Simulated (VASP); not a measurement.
A convergence study with VASP on GaSb (zinc blende): a few settings are varied, all else stays as given below, so the limit is that of these other settings. The cell's lengths are 1 % over those of the tabulated start and one atom is moved, so it is off equilibrium.

```xyz
2
Lattice="0.0000 3.0805 3.0805 3.0805 0.0000 3.0805 3.0805 3.0805 0.0000" Properties=species:S:1:pos:R:3 pbc="T T T"
Ga     0.0000     0.0000     0.0000
Sb     1.6008     1.5402     1.5402
```

The numbers are results of PBE GGA, VASP's PBE PAW potentials (set 64) (plane waves; VASP), not measurements. The last row used: LREAL = Auto, 600 eV cut-off, 6×6×6 Γ-centred mesh, Gaussian smearing of 0.050 eV, potentials Ga_d Sb.

```
setting                                        E (eV/atom)  pressure (GPa)  plane waves
---------------------------------------------  -----------  --------------  -----------
ENCUT = 300, LREAL = .FALSE., PREC = Normal        -3.6625            1.43          701
ENCUT = 400, LREAL = .FALSE., PREC = Normal        -3.6608            1.32         1073
ENCUT = 500, LREAL = .FALSE., PREC = Normal        -3.6613            1.46         1524
ENCUT = 600, LREAL = .FALSE., PREC = Normal        -3.6613            1.46         1964
ENCUT = 500, LREAL = .FALSE., PREC = Accurate      -3.6613            1.47         1524
ENCUT = 600, LREAL = .FALSE., PREC = Accurate      -3.6613            1.46         1964
ENCUT = 300, LREAL = Auto, PREC = Normal               ___             ___          701
ENCUT = 400, LREAL = Auto, PREC = Normal           -3.6610            1.32         1073
ENCUT = 500, LREAL = Auto, PREC = Normal           -3.6619            1.49         1524
ENCUT = 600, LREAL = Auto, PREC = Normal           -3.6615            1.44         1964
ENCUT = 300, LREAL = Auto, PREC = Accurate         -3.6622            1.41          701
ENCUT = 400, LREAL = Auto, PREC = Accurate         -3.6613             ___         1073
ENCUT = 500, LREAL = Auto, PREC = Accurate         -3.6620            1.48         1524
ENCUT = 600, LREAL = Auto, PREC = Accurate         -3.6618            1.47         1964
```

Q: Complete the blanks.

A: 
- ENCUT = 400, LREAL = Auto, PREC = Accurate, pressure (GPa): 1.31
- ENCUT = 300, LREAL = Auto, PREC = Normal, E (eV/atom): -3.6630
- ENCUT = 300, LREAL = Auto, PREC = Normal, pressure (GPa): 1.42

Left out are rungs that failed or repeat a setting and relaxations that didn't move; long series are thinned to 24 rows.

The compound is GaSb in the zinc blende structure. The cell was not relaxed at this level, it is distorted from the ideal structure.
